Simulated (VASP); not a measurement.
Write the native input for VASP 6.6.1 that does the following.

* Task: single point
* Functional: PBE
* Potentials or basis: VASP PAW PBE potentials, release 64 (O, Ga_d, I, Bi_d)
* Cutoff: 520 eV
* k mesh: 4 × 2 × 3
* Occupations: fermi-dirac, width 0.05 eV
* Spin: no spin polarisation
* Dipole correction: no
* Further INCAR settings: ALGO = Fast; EDIFF = 1e-06; NBANDS = 60

The structure of Ga2BiIO8 (a cell with a defect) lies in POSCAR:

```
Ga2BiIO8
1.0
    4.0517010000      0.0277100000      0.0568810000
    1.9720260000     -7.6737480000     -0.1170350000
   -0.0819950000     -0.1079600000     -5.9021650000
O Ga I Bi
8 2 1 1
Direct
    0.2245763978      0.5933469661      0.5325575900
    0.8131929599      0.3813647525     -0.0568213181
    0.7969916102      0.4028542679      0.4986986353
    0.2101145555      0.6055078311      0.9450886102
    0.5961831259      0.8053386745      0.7379788062
    0.3968959758      0.1847466760      0.2847865169
    0.9695350709     -0.0191818802      1.0078059620
    0.0317427943      0.9693253674      0.4633104238
    0.0913866194      0.8453462876      0.7479616479
    0.9382410719      0.1596439092      0.2449567515
    0.2725442163      0.3999126991      0.7389952339
    0.6303692149      0.6415817626      0.2638270041
```

The cell was built by a generator and needn't be a form met in nature.

The input as run:

INCAR

```
ALGO     = Fast           # electronic algorithm
EDIFF    = 1E-6           # SCF threshold, eV
ENCUT    = 520            # plane-wave cutoff, eV
GGA      = PE             # functional
ISIF     = 2              # what is computed and relaxed
ISMEAR   = -1             # smearing method
LASPH    = True           # aspherical terms in the spheres
LCHARG   = True           # write CHGCAR
LELF     = True           # ELF
LREAL    = False          # projectors in reciprocal space
LVHAR    = True         
LWAVE    = False          # write WAVECAR
NBANDS   = 60             # bands
NELM     = 100            # most SCF steps
PREC     = Accurate       # precision mode
SIGMA    = 0.05           # smearing width, eV
```

KPOINTS

```
k-points
0
Gamma
  4 2 3
```

Potentials or basis: VASP PAW PBE potentials, release 64 (O, Ga_d, I, Bi_d).

Command:

```console
$ cat potpaw_PBE.64/O/POTCAR potpaw_PBE.64/Ga_d/POTCAR potpaw_PBE.64/I/POTCAR potpaw_PBE.64/Bi_d/POTCAR > POTCAR
$ mpirun -np 1 vasp_std > vasp.out
```

It gave:

```
Pressure               : -12.0 GPa
Largest force          : 1.990 eV/Å
Band gap on the k mesh : none (metal or under the smearing width)
```

Caveat: the k mesh is coarse (spacing up to 0.41 Å⁻¹), so the values aren't converged; spin-orbit coupling is left out, which moves the levels of the heavy elements.

It took 3.7 min on 1 thread of AMD EPYC 9R45 (Zen 5) (shared host), peak memory 0.32 GiB.
